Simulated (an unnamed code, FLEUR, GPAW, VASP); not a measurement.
# One structure in several programs: ZrMnF₆ (Fm-3m, 8 atoms in the cell)

Self-consistent single point.

```yaml
crystal:
  lattice:
    - [0.00000, 4.13559, 4.13559]
    - [4.13559, 0.00000, 4.13559]
    - [4.13559, 4.13559, 0.00000]
  atoms:
    - { symbol: Zr, position: [0.50000, 0.50000, 0.50000] }
    - { symbol: Mn, position: [0.00000, 0.00000, 0.00000] }
    - { symbol: F, position: [0.74500, 0.25500, 0.25500] }
    - { symbol: F, position: [0.25500, 0.74500, 0.74500] }
    - { symbol: F, position: [0.25500, 0.74500, 0.25500] }
    - { symbol: F, position: [0.74500, 0.25500, 0.74500] }
    - { symbol: F, position: [0.25500, 0.25500, 0.74500] }
    - { symbol: F, position: [0.74500, 0.74500, 0.25500] }
```
(The runs started spin-polarised and ended in ferromagnetic order.)

Shared settings, as the unnamed code writes them: kpoints.mp_grid.grid = 3 3 3; scf.occupations.method = fermi_dirac; scf.occupations.width = 0.02 eV. Potentials and cutoffs stand in the table.

| code | model | largest force (eV/Å) | gap on the mesh (eV) | size of the net moment (μB/atom) | cutoff |
|---|---|---|---|---|---|
| GPAW | PBEsol, GPAW PAW datasets PBEsol (made by gpaw-setup) | 0.439 | 2.455 | 0.62 | 950 eV |
| unnamed code | PBEsol, PAW files made with PBE | 0.236 | 2.542 | 0.62 | 420 eV |
| VASP | PBEsol, VASP's PBE PAW potentials (set 64) | 0.196 | – | 0.62 | 400 eV |
| FLEUR | PBEsol, all-electron FLAPW (FLEUR), scalar-relativistic valence | 0.456 | 2.585 | 0.62 | Kmax 4.6 1/bohr |

A dash marks a value that is not tabulated here.

No gap is tabulated for VASP on this mesh. On the 4 4 4 mesh it gives 2.442 eV.

Gaps are read on the mesh. Another mesh or the band path gives a smaller gap, so these values are not converged in the mesh.

On the unnamed code's run: with one magnetic atom in the cell only a parallel order is possible.

The spread over the programs that give each value: largest force within 0.260 eV/Å; gap on the mesh within 0.130 eV; size of the net moment within 0.00 μB/atom.

FLEUR treats all electrons, but the usual bases taken here (sphere radii, linearisation, local orbitals, empty states) were not tested for convergence, so the values are no reference for the others. In the force vectors, GPAW (by 0.202) and FLEUR (by 0.220) lie more than 0.08 eV/Å from the median of the plane-wave programs. That median doesn't show which force is right: GPAW and FLEUR nearly agree with each other, while the two lower forces come from runs at 400 and 420 eV, whose cutoffs were not tested for convergence here.

On the base mesh (4 4 4) the same programs gave: GPAW gap on the mesh 2.341 eV; unnamed-code gap on the mesh 2.431 eV; FLEUR gap on the mesh 2.478 eV.

The gaps differ from the base mesh's, so the mesh still matters for them: the table compares the programs at equal meshes, each with its own cutoff.

The starting cell comes from a database of computed structures (which also holds hypothetical and non-ambient phases and stackings), without a prior relaxation at this level. Its lattice was rescaled by a random factor within 2.5 % of one.

Left out of this page: CP2K (on another mesh); SIESTA (not drawn, or without a comparable value).

Keys are those of the unnamed code.
